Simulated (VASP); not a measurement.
Output of a VASP run:

OSZICAR:
```
       N       E                     dE             d eps       ncg     rms          rms(c)
DAV:   1    -0.613038760965E+01   -0.61304E+01   -0.17499E-05   231   0.488E-03    0.905E-04
DAV:   2    -0.613038746419E+01    0.14546E-06   -0.14070E-06   296   0.216E-03    0.411E-04
DAV:   3    -0.613038749449E+01   -0.30308E-07   -0.12483E-07   216   0.822E-04    0.203E-04
DAV:   4    -0.613038751868E+01   -0.24185E-07   -0.33548E-08   208   0.527E-04
   1 F= -.61303875E+01 E0= -.61285220E+01  d E =-.559657E-02
```

OUTCAR:
```
------------------------ aborting loop because EDIFF is reached ----------------------------------------
  FORCE on cell =-STRESS in cart. coord.  units (eV):
  Direction    XX          YY          ZZ          XY          YZ          ZX
  --------------------------------------------------------------------------------------
  Total       -0.5249909     -0.5249909     -0.1166485     -0.0000000      0.0000000     -0.0000000
  in kB       -0.4379172     -0.4379172     -0.0973015     -0.0000000      0.0000000     -0.0000000
  external PRESSURE =      -0.3243786 kB  Pullay stress =       0.0000000 kB
  volume of cell :     1920.75
      direct lattice vectors                 reciprocal lattice vectors
     8.696813140  0.000000000  0.000000000     0.114984648  0.066386409  0.000000000
    -4.348406066  7.531661163  0.000000000     0.000000000  0.132772834  0.000000000
     0.000000000  0.000000000 29.323742989     0.000000000  0.000000000  0.034102059
 POSITION                                       TOTAL-FORCE (eV/Angst)
 -----------------------------------------------------------------------------------
      4.34841      2.51055      8.44858         0.000000     -0.000000      0.011426
     -0.00000      5.02111     10.22381        -0.000000      0.000000      0.000929
      0.00000      0.00000     11.99904         0.000000     -0.000000     -0.023730
      4.34841      2.51055     13.77427        -0.000000      0.000000      0.016297
     -0.00000      5.02111     15.54947         0.000000     -0.000000     -0.016297
      0.00000      0.00000     17.32470         0.000000      0.000000      0.023730
      4.34841      2.51055     19.09993         0.000000     -0.000000     -0.000929
     -0.00000      5.02111     20.87516        -0.000000      0.000000     -0.011426
 -----------------------------------------------------------------------------------
    total drift:                                0.000000     -0.000000      0.000000
  FREE ENERGIE OF THE ION-ELECTRON SYSTEM (eV)
  ---------------------------------------------------
  free  energy   TOTEN  =        -6.1303875187 eV

  energy  without entropy=       -6.1247909492  energy(sigma->0) =       -6.12852200

 total charge

# of ion       s       p       d       tot
------------------------------------------
    1        1.865   4.678   0.005   6.548
    2        1.864   4.680   0.007   6.552
    3        1.860   4.684   0.010   6.554
    4        1.863   4.682   0.009   6.554
    5        1.863   4.682   0.009   6.554
    6        1.860   4.684   0.010   6.554
    7        1.864   4.680   0.007   6.552
    8        1.865   4.678   0.005   6.548
--------------------------------------------------
tot         14.907  37.448   0.061  52.416
```
(Selected blocks of OUTCAR.)

### POSCAR
```
Cs(111) slab
1
    8.6968131405     0.0000000000     0.0000000000
   -4.3484060662     7.5316611631     0.0000000000
    0.0000000000     0.0000000000    29.3237429886
Cs
8
Direct
  0.6666670000   0.3333330000   0.2881140000
  0.3333330000   0.6666670000   0.3486530000
  0.0000000000   0.0000000000   0.4091920000
  0.6666670000   0.3333330000   0.4697310000
  0.3333330000   0.6666670000   0.5302690000
  0.0000000000   0.0000000000   0.5908080000
  0.6666670000   0.3333330000   0.6513470000
  0.3333330000   0.6666670000   0.7118860000
```

**Question.** Write an INCAR and KPOINTS that could have produced this output.

**Answer.** This is not unique; one that fits is the input of the run itself, PBE GGA, plane waves, VASP's PBE PAW potentials (set 64).

INCAR:
```
ALGO = Normal
DIPOL = 0.5 0.5 0.5
EDIFF = 1E-6
ENCUT = 400
GGA = PE
IDIPOL = 3
ISMEAR = 1
LASPH = .TRUE.
LCHARG = .FALSE.
LDIPOL = .TRUE.
LMAXMIX = 4
LORBIT = 11
LREAL = .FALSE.
LVHAR = .TRUE.
LWAVE = .FALSE.
NELM = 100
NELMIN = 4
PREC = Normal
SIGMA = 0.1
SYSTEM = Cs(111) slab
```

**KPOINTS**
```
Automatic mesh
0
Gamma
4 4 1
0 0 0
```

POTCAR, in this order: Cs_sv (PBE.64 set). Program: vasp_std. Read from the step before: WAVECAR.

The cell is a thin slab with vacuum, built from Cs (bcc): (111) face.
